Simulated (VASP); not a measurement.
# LuTi: structure and properties in VASP, part 2 of 4

Aim: relax LuTi, then compute properties on the relaxed cell. The cell is invented: it takes the structure of a Materials Project entry for TiAl (space group 221 there), with some of its atoms replaced by other elements, volume scaled by an estimate. It may not be a known or stable phase.

VASP 6.6.1; r2SCAN-L, 4f electrons in the core; plane waves and PAW (Lu_3, Ti_sv); invented cell.

Still holding for the runs below: The data set Lu_3 holds the 4f electrons frozen in the core, so no f bands or f moments appear. This run has no spin polarisation. Its electron count is odd, so without a moment it is a metal by construction. The k-mesh is coarse for a metal.

So far. Step 2 (Rough relaxation of the start cell): It ends with forces that vanish by symmetry and a pressure of -0.22 GPa.

## 3. Relaxing cell and atoms (r2SCAN-L)

Properties are meant for the cell that this level of theory prefers, so cell and atoms are relaxed first (ISIF = 3) until forces and stress are small; EDIFFG sets the threshold.

The input, INCAR:

```
SYSTEM = LuTi
PREC = Accurate
ENCUT = 400
EDIFF = 1E-06
NELM = 100
ISMEAR = 1
SIGMA = 0.2
LREAL = .FALSE.
ALGO = Normal
METAGGA = R2SCANL
LASPH = .TRUE.
NBANDS = 16
LORBIT = 11
LWAVE = .FALSE.
LCHARG = .FALSE.
IBRION = 2
NSW = 60
ISIF = 3
EDIFFG = -0.01
```

The input, POSCAR:

```
LuTi
1.0
    3.5597186791      0.0000000000      0.0000000000
    0.0000000000      3.5597186791      0.0000000000
    0.0000000000      0.0000000000      3.5597186791
Lu Ti
1 1
Direct
    0.5000000000      0.5000000000      0.5000000000
    0.0000000000      0.0000000000      0.0000000000
```

The input, KPOINTS:

```
Automatic mesh
0
Gamma
6 6 6
0 0 0
```

PAW data sets: Lu_3 and Ti_sv (PBE family, release 64).

On the command line:

```
$ mpirun -np 1 vasp_std
```

What it wrote:

```text
[banner, memory and clock lines left out]
running    1 mpi-ranks, on    1 nodes
 distrk:  each k-point on    1 cores,    1 groups
 distr:  one band on    1 cores,    1 groups

 POSCAR found type information on POSCAR LuTi
 POSCAR found :  2 types and       2 ions
 [... a notice as in an earlier step ...]

 LDA part: xc-table for (None), standard interpolation
 POSCAR, INCAR and KPOINTS ok, starting setup
 FFT: planning ... GRIDC
 FFT: planning ... GRID_SOFT
 FFT: planning ... GRID
 WAVECAR not read
 entering main loop
       N       E                     dE             d eps       ncg     rms          rms(c)
DAV:   1    -0.174560689064E+02   -0.17456E+02   -0.90911E+03   968   0.134E+03
DAV:   2    -0.134080609845E+03   -0.11662E+03   -0.11546E+03  1024   0.601E+02
DAV:   3    -0.140705629063E+03   -0.66250E+01   -0.65926E+01  1184   0.797E+01
DAV:   4    -0.141042907857E+03   -0.33728E+00   -0.33544E+00   864   0.128E+01
DAV:   5    -0.141067505296E+03   -0.24597E-01   -0.24594E-01  1016   0.311E+00    0.303E+01
DAV:   6    -0.140487504758E+03    0.58000E+00   -0.41511E+01  1120   0.398E+01    0.998E+00
DAV:   7    -0.139525925295E+03    0.96158E+00   -0.20556E+01  1128   0.280E+01    0.125E+01
DAV:   8    -0.139389624219E+03    0.13630E+00   -0.29880E+00  1032   0.117E+01    0.141E+00
DAV:   9    -0.139377771168E+03    0.11853E-01   -0.20700E-01  1080   0.361E+00    0.406E-01
DAV:  10    -0.139379392311E+03   -0.16211E-02   -0.54560E-03   912   0.748E-01    0.149E-01
DAV:  11    -0.139380026098E+03   -0.63379E-03   -0.20612E-03   864   0.515E-01    0.573E-02
DAV:  12    -0.139380083763E+03   -0.57665E-04   -0.26652E-04  1024   0.193E-01    0.293E-02
DAV:  13    -0.139380109881E+03   -0.26118E-04   -0.12272E-04   936   0.122E-01    0.553E-03
DAV:  14    -0.139380112199E+03   -0.23177E-05   -0.46807E-06   784   0.229E-02    0.262E-03
DAV:  15    -0.139380115702E+03   -0.35031E-05   -0.78138E-06   720   0.313E-02    0.680E-04
DAV:  16    -0.139380116306E+03   -0.60452E-06   -0.37154E-07   400   0.816E-03
   1 F= -.13938012E+03 E0= -.13938075E+03  d E =-.139380E+03
 curvature:   0.00 expect dE= 0.000E+00 dE for cont linesearch  0.000E+00
 trial: gam= 0.00000 g(F)=  0.000E+00 g(S)=  0.267E-02 ort = 0.000E+00 (trialstep = 0.100E+01)
 search vector abs. value=  0.267E-02
 bond charge predicted
       N       E                     dE             d eps       ncg     rms          rms(c)
DAV:   1    -0.139440331146E+03   -0.60215E-01   -0.11576E+00   888   0.171E+01    0.256E+00
DAV:   2    -0.139442428888E+03   -0.20977E-02   -0.16686E+00  1064   0.821E+00    0.220E+00
DAV:   3    -0.139380940933E+03    0.61488E-01   -0.42787E-01  1032   0.440E+00    0.281E-01
DAV:   4    -0.139380367038E+03    0.57389E-03   -0.14227E-02  1152   0.122E+00    0.951E-02
DAV:   5    -0.139381117676E+03   -0.75064E-03   -0.53834E-03  1032   0.449E-01    0.188E-01
DAV:   6    -0.139381057277E+03    0.60399E-04   -0.13202E-03  1200   0.296E-01    0.815E-02
DAV:   7    -0.139381044785E+03    0.12492E-04   -0.93385E-05  1104   0.868E-02    0.434E-02
DAV:   8    -0.139381025362E+03    0.19423E-04   -0.10460E-04  1200   0.742E-02    0.277E-03
DAV:   9    -0.139381024478E+03    0.88412E-06   -0.17069E-06   584   0.124E-02
   2 F= -.13938102E+03 E0= -.13938167E+03  d E =-.908171E-03
 trial-energy change:   -0.000908  1 .order   -0.000836   -0.002674    0.001002
 step:   0.7495(harm=  0.7274)  dis= 0.00000  next Energy=  -139.381149 (dE=-0.103E-02)
 bond charge predicted
       N       E                     dE             d eps       ncg     rms          rms(c)
DAV:   1    -0.139384672977E+03   -0.36476E-02   -0.70938E-02   864   0.428E+00    0.609E-01
DAV:   2    -0.139383712035E+03    0.96094E-03   -0.72544E-02  1088   0.183E+00    0.479E-01
DAV:   3    -0.139381105480E+03    0.26066E-02   -0.21831E-02  1048   0.101E+00    0.813E-02
DAV:   4    -0.139381033231E+03    0.72249E-04   -0.92871E-04  1072   0.306E-01    0.403E-02
DAV:   5    -0.139381095439E+03   -0.62208E-04   -0.12314E-04  1032   0.102E-01    0.202E-02
DAV:   6    -0.139381134505E+03   -0.39065E-04   -0.47524E-05  1136   0.499E-02    0.989E-03
DAV:   7    -0.139381140418E+03   -0.59128E-05   -0.49758E-06   864   0.191E-02    0.227E-03
DAV:   8    -0.139381139983E+03    0.43475E-06   -0.50329E-07   456   0.750E-03
   3 F= -.13938114E+03 E0= -.13938178E+03  d E =-.102368E-02
 curvature:  -0.36 expect dE=-0.142E-05 dE for cont linesearch -0.142E-05
 trial: gam= 0.00000 g(F)=  0.138E-66 g(S)=  0.393E-05 ort =-0.102E-03 (trialstep = 0.950E+00)
 search vector abs. value=  0.393E-05
 reached required accuracy - stopping structural energy minimisation
```

It took 1.8 min on 1 MPI rank of Intel Xeon Platinum 8375C at 2.90GHz (Ice Lake), shared host; peak memory 0.16 GiB.

OUTCAR, selected parts (step 3):

```text
  LATTYP: Found a simple cubic cell.
 ALAT       =     3.5597186791

The static configuration has the point symmetry O_h .

 Found     20 irreducible k-points:

   k-points           NKPTS =     20   k-points in BZ     NKDIM =     20   number of bands    NBANDS=     16

   dimension x,y,z NGX =    24 NGY =   24 NGZ =   24
   dimension x,y,z NGXF=    48 NGYF=   48 NGZF=   48

   ENCUT  =  400.0 eV  29.40 Ry    5.42 a.u.   5.80  5.80  5.80*2*pi/ulx,y,z

   NELECT =      21.0000    total number of electrons

 E-fermi :   4.8392

 k-point     1 :       0.0000    0.0000    0.0000
  band No.  band energies     occupation
    ...
      6     -21.6229      2.00000
      7     -21.6229      2.00000
      8      -1.1651      2.00000
      9       3.0865      2.00000
     10       3.0865      2.00000
     11       5.9748     -0.00000
     12       5.9748     -0.00000
     13       5.9748     -0.00000
     14       8.2337     -0.00000
     15       8.2337     -0.00000
    ...

 k-point     2 :       0.1667    0.0000    0.0000
  band No.  band energies     occupation
    ...
      6     -21.6207      2.00000
      7     -21.6207      2.00000
      8      -0.7284      2.00000
      9       3.2507      2.00000
     10       3.3238      2.00000
     11       5.9023     -0.00000
     12       5.9023     -0.00000
     13       6.0762     -0.00000
     14       7.7990     -0.00000
     15       8.2036     -0.00000
    ...

  Total       -0.0073659     -0.0073659     -0.0073659     -0.0000000     -0.0000000      0.0000000
  in kB       -0.2589217     -0.2589217     -0.2589217     -0.0000000     -0.0000000      0.0000000
  external PRESSURE =      -0.2589217 kB  Pullay stress =       0.0000000 kB

  energy-cutoff  :      400.00
  volume of cell :       45.58
      direct lattice vectors                 reciprocal lattice vectors
     3.572090267 -0.000000000 -0.000000000     0.279948133 -0.000000000  0.000000000
     0.000000000  3.572090267  0.000000000     0.000000000  0.279948133 -0.000000000
    -0.000000000  0.000000000  3.572090267     0.000000000 -0.000000000  0.279948133

 POSITION                                       TOTAL-FORCE (eV/Angst)
 -----------------------------------------------------------------------------------
      1.78605      1.78605      1.78605         0.000000      0.000000      0.000000
      0.00000      0.00000      0.00000        -0.000000     -0.000000      0.000000
 -----------------------------------------------------------------------------------
    total drift:                                0.000000      0.000000     -0.000000

  FREE ENERGIE OF THE ION-ELECTRON SYSTEM (eV)
  ---------------------------------------------------
  free  energy   TOTEN  =      -139.3811399830 eV

  energy  without entropy=     -139.3830608518  energy(sigma->0) =     -139.38178027

 total charge
# of ion       s       p       d       tot
------------------------------------------
    1        0.492   6.535   0.988   8.015
    2        2.208   6.087   1.802  10.097
--------------------------------------------------
tot          2.700  12.622   2.790  18.112

[... 2 parts as in an earlier step ...]

[... 7 further parts left out ...]
```

CONTCAR:

```
LuTi
   1.00000000000000
     3.5720902671412009   -0.0000000000000000   -0.0000000000000000
     0.0000000000000000    3.5720902671412009    0.0000000000000000
    -0.0000000000000000    0.0000000000000000    3.5720902671412009
  Lu              Ti
     1     1
Direct
     0.5000000000000000    0.5000000000000000    0.5000000000000000
     0.0000000000000000    0.0000000000000000    0.0000000000000000
```

The steps of the relaxation:

```
step  energy less that of the first step (eV)  largest force (eV/Å)  pressure (GPa)  volume (Å³)
   1                                   0.0000                0.0000            0.68        45.11
   2                                  -0.0009                0.0000           -0.25        45.74
   3                                  -0.0010                0.0000           -0.03        45.58
```

```
conventional cell, symmetrised  before  after  change
                         a (Å)   3.560  3.572  +0.3 %
                         b (Å)   3.560  3.572  +0.3 %
                         c (Å)   3.560  3.572  +0.3 %
              volume (Å³/atom)   22.55  22.79  +1.0 %
```

Final coordinates:

```cif
data_structure
_symmetry_space_group_name_H-M 'P 1'
_symmetry_Int_Tables_number 1
_cell_length_a 3.5721
_cell_length_b 3.5721
_cell_length_c 3.5721
_cell_angle_alpha 90.000
_cell_angle_beta 90.000
_cell_angle_gamma 90.000
_cell_volume 45.58
loop_
_atom_site_label
_atom_site_type_symbol
_atom_site_fract_x
_atom_site_fract_y
_atom_site_fract_z
_atom_site_occupancy
Lu1 Lu 0.50000 0.50000 0.50000 1
Ti2 Ti 0.00000 0.00000 0.00000 1
```

Numbers from this step:

```
irreducible k-points            : 20
free energy (TOTEN)             : -139.3811 eV
energy at zero smearing         : -139.3818 eV
Fermi energy                    : 4.839 eV
pressure                        : -0.02589 GPa
SCF cycles over all ionic steps : 33
```

It ends with forces that vanish by symmetry and a pressure of -0.03 GPa.

## 4. Second relaxation

A relaxation keeps the plane waves of the cell it began with, so it is repeated from the new cell, on a basis made for it.

INCAR is that of step 3.

The input, POSCAR:

```
LuTi
1.0
    3.5720902671      0.0000000000      0.0000000000
    0.0000000000      3.5720902671      0.0000000000
    0.0000000000      0.0000000000      3.5720902671
Lu Ti
1 1
Direct
    0.5000000000      0.5000000000      0.5000000000
    0.0000000000      0.0000000000      0.0000000000
```

KPOINTS is that of step 3.

On the command line:

```
$ mpirun -np 1 vasp_std
```

What it wrote:

```text
[... set-up lines as in an earlier step ...]
 entering main loop
       N       E                     dE             d eps       ncg     rms          rms(c)
DAV:   1    -0.210738874371E+02   -0.21074E+02   -0.92315E+03   960   0.131E+03
DAV:   2    -0.134182704584E+03   -0.11311E+03   -0.11180E+03  1024   0.604E+02
DAV:   3    -0.140748066671E+03   -0.65654E+01   -0.65244E+01  1224   0.801E+01
DAV:   4    -0.141062802275E+03   -0.31474E+00   -0.30831E+00   800   0.120E+01
DAV:   5    -0.141083597707E+03   -0.20795E-01   -0.20788E-01  1056   0.315E+00    0.303E+01
DAV:   6    -0.140525734763E+03    0.55786E+00   -0.42134E+01  1128   0.398E+01    0.999E+00
DAV:   7    -0.139534671367E+03    0.99106E+00   -0.21260E+01  1120   0.282E+01    0.125E+01
DAV:   8    -0.139392578239E+03    0.14209E+00   -0.30789E+00  1040   0.118E+01    0.142E+00
DAV:   9    -0.139380094083E+03    0.12484E-01   -0.21387E-01  1104   0.370E+00    0.389E-01
DAV:  10    -0.139381636135E+03   -0.15421E-02   -0.46854E-03   888   0.722E-01    0.150E-01
DAV:  11    -0.139382315224E+03   -0.67909E-03   -0.20464E-03   816   0.530E-01    0.480E-02
DAV:  12    -0.139382364695E+03   -0.49471E-04   -0.23403E-04  1032   0.184E-01    0.230E-02
DAV:  13    -0.139382395931E+03   -0.31236E-04   -0.12229E-04   976   0.123E-01    0.512E-03
DAV:  14    -0.139382398292E+03   -0.23603E-05   -0.54133E-06   848   0.239E-02    0.277E-03
DAV:  15    -0.139382402417E+03   -0.41254E-05   -0.81946E-06   704   0.320E-02    0.572E-04
DAV:  16    -0.139382403092E+03   -0.67539E-06   -0.32296E-07   384   0.789E-03
   1 F= -.13938240E+03 E0= -.13938304E+03  d E =-.139382E+03
 curvature:   0.00 expect dE= 0.000E+00 dE for cont linesearch  0.000E+00
 trial: gam= 0.00000 g(F)=  0.000E+00 g(S)=  0.134E-05 ort = 0.000E+00 (trialstep = 0.100E+01)
 search vector abs. value=  0.134E-05
 reached required accuracy - stopping structural energy minimisation
```

Run time: 48 s. Hardware: 1 MPI rank; peak memory 0.15 GiB.

Parts of OUTCAR (step 4):

```text
  LATTYP: Found a simple cubic cell.
 ALAT       =     3.5720902671

The static configuration has the point symmetry O_h .

 Found     20 irreducible k-points:

   ENCUT  =  400.0 eV  29.40 Ry    5.42 a.u.   5.83  5.83  5.83*2*pi/ulx,y,z

   NELECT =      21.0000    total number of electrons

 E-fermi :   4.8390

 k-point     1 :       0.0000    0.0000    0.0000
  band No.  band energies     occupation
    ...
      6     -21.6232      2.00000
      7     -21.6232      2.00000
      8      -1.1656      2.00000
      9       3.0865      2.00000
     10       3.0865      2.00000
     11       5.9749     -0.00000
     12       5.9749     -0.00000
     13       5.9749     -0.00000
     14       8.2338     -0.00000
     15       8.2338     -0.00000
    ...

 k-point     2 :       0.1667    0.0000    0.0000
  band No.  band energies     occupation
    ...
      6     -21.6209      2.00000
      7     -21.6209      2.00000
      8      -0.7289      2.00000
      9       3.2507      2.00000
     10       3.3238      2.00000
     11       5.9024     -0.00000
     12       5.9024     -0.00000
     13       6.0763     -0.00000
     14       7.7991     -0.00000
     15       8.2036     -0.00000
    ...

  Total       -0.0043028     -0.0043028     -0.0043028      0.0000000     -0.0000000      0.0000000
  in kB       -0.1512507     -0.1512507     -0.1512507      0.0000000     -0.0000000      0.0000000
  external PRESSURE =      -0.1512507 kB  Pullay stress =       0.0000000 kB

  energy-cutoff  :      400.00
  volume of cell :       45.58
      direct lattice vectors                 reciprocal lattice vectors
     3.572090267  0.000000000  0.000000000     0.279948133  0.000000000  0.000000000
     0.000000000  3.572090267  0.000000000     0.000000000  0.279948133  0.000000000
     0.000000000  0.000000000  3.572090267     0.000000000  0.000000000  0.279948133

 POSITION                                       TOTAL-FORCE (eV/Angst)
 -----------------------------------------------------------------------------------
      1.78605      1.78605      1.78605         0.000000      0.000000      0.000000
      0.00000      0.00000      0.00000         0.000000      0.000000      0.000000
 -----------------------------------------------------------------------------------
    total drift:                                0.000000      0.000000     -0.000000

  FREE ENERGIE OF THE ION-ELECTRON SYSTEM (eV)
  ---------------------------------------------------
  free  energy   TOTEN  =      -139.3824030923 eV

  energy  without entropy=     -139.3843183668  energy(sigma->0) =     -139.38304152

 total charge
# of ion       s       p       d       tot
------------------------------------------
    1        0.492   6.535   0.988   8.014
    2        2.208   6.087   1.802  10.097
--------------------------------------------------
tot          2.700  12.622   2.790  18.112

[... 5 parts as in an earlier step ...]

[... 6 further parts left out ...]
```

Little changed from the start: no atom moved by 0.005 Å and no cell edge by 0.1 %.

This step gave:

```
free energy (TOTEN)             : -139.3824 eV
energy at zero smearing         : -139.3830 eV
pressure                        : -0.01513 GPa
SCF cycles over all ionic steps : 16
```

It ends with forces that vanish by symmetry and a pressure of -0.02 GPa. The volume moved by under 0.01 %: the run met its threshold at the first step.

## 5. Single point with fields (r2SCAN-L)

A single point on the relaxed cell gives a clean self-consistent state, with density, ELF and potential written out.

Edit INCAR of step 4 so:

```diff
@@ -14,6 +14,5 @@
 LWAVE = .FALSE.
-LCHARG = .FALSE.
-IBRION = 2
-NSW = 60
-ISIF = 3
-EDIFFG = -0.01
+LCHARG = .TRUE.
+ISIF = 2
+LELF = .TRUE.
+LVHAR = .TRUE.
```

POSCAR is that of step 4.

KPOINTS is that of step 4.

On the command line:

```
$ mpirun -np 1 vasp_std
```

What it wrote:

```text
[... set-up lines as in an earlier step ...]
 entering main loop
       N       E                     dE             d eps       ncg     rms          rms(c)
[... 16 cycles as in an earlier step ...]
   1 F= -.13938240E+03 E0= -.13938304E+03  d E =0.191527E-02
```

Elapsed: 56 s, on 1 MPI rank; peak memory 0.15 GiB.

OUTCAR, selected parts (step 5):

```text
   NELECT =      21.0000    total number of electrons

 E-fermi :   4.8390

[... 20 parts as in an earlier step ...]

[... 2 further parts left out ...]
```

This step gave:

* SCF cycles: 16

Valence electrons inside each PAW sphere by angular momentum. Sphere charges, by row:

```
atom  s (e)  p (e)  d (e)  tot (e)
 Lu1  0.492  6.535  0.988    8.014
 Ti2  2.208  6.087  1.802     10.1
```

Electrostatic potential energy in the ac plane at fractional y = 0.000, with atoms of Ti within 0.2 Å of it. With pseudopotentials it is smooth inside the atoms' cores, unlike the true potential.

Ten even steps from '0' (-60 eV) to '9' (3 eV), each cell a mean:
```
00258999998410
12479999998631
45789999999865
88999999999998
99999999999999
99999999999999
99999999999999
99999999999999
89999999999998
66889999999876
23479999998742
00258999998510
00158999997410
```
Columns run along a (3.6 Å; values clipped at the 3rd and 97th percentile), rows up along c (3.6 Å). Atoms in or near the plane, at fractional coordinates: Ti at (0.00, 0.00).

ELF in the ac plane at fractional y = 0.000, with atoms of Ti within 0.2 Å of it. It is the smooth field of the valence electrons, not physical close to the nuclei.

Ten even steps from '_' (0.12) to '@' (0.97), each cell a mean:
```
@@%%++::__::**##++::__::++%%
**++::____--**##++::__..--++
::::____..--++**++--______::
..____..--==++++++==::..____
------==================----
********++==------==++******
********++==------==++******
======++======--======++====
........--====++====--......
::..____..==++**++--..____..
++==::____--****++::____::==
@@##==..__::**##++::__::++%%
@@@@**::..::++##++::..--##@@
```
Columns run along a (3.6 Å), rows up along c (3.6 Å). Atoms in or near the plane, at fractional coordinates: Ti at (0.00, 0.00).

Valence density in the ac plane at fractional y = 0.000, with atoms of Ti within 0.2 Å of it. It is the smooth field of the valence electrons, not physical close to the nuclei.

Ten steps, logarithmic in the rise over the least value, from '0' (0 e/Å³) to '9' (14 e/Å³), each cell a mean:
```
98741000002578
77521000001357
44210000000134
11000000000011
00000000000000
00000000000000
00000000000000
00000000000000
11000000000001
33200000000123
76420000001256
98631000002478
99741000002589
```
Columns run along a (3.6 Å), rows up along c (3.6 Å). Atoms in or near the plane, at fractional coordinates: Ti at (0.00, 0.00).

In this run the pressure is -0.02 GPa, small enough to go on.

[end of part 2 of 4]

[Lines on the potential files, build, host, timing and source positions are cut from VASP's logs without a mark.]

[Logs are printed without paths, hosts, clocks, repeated set-up lines and the standing remarks that a program may print on its own settings, such as how far it seeks lower states.]

[Hosts, paths, dates, database ids (printed as entryN), source tags and the programs' standing remarks are cut or masked in the printed files.]

[A measured line is paired with the nearest computed mode of its activity, which favours agreement.]

[In band tables of VASP the shares of atoms and orbitals are scaled to a sum of 1 inside the atoms' spheres.]
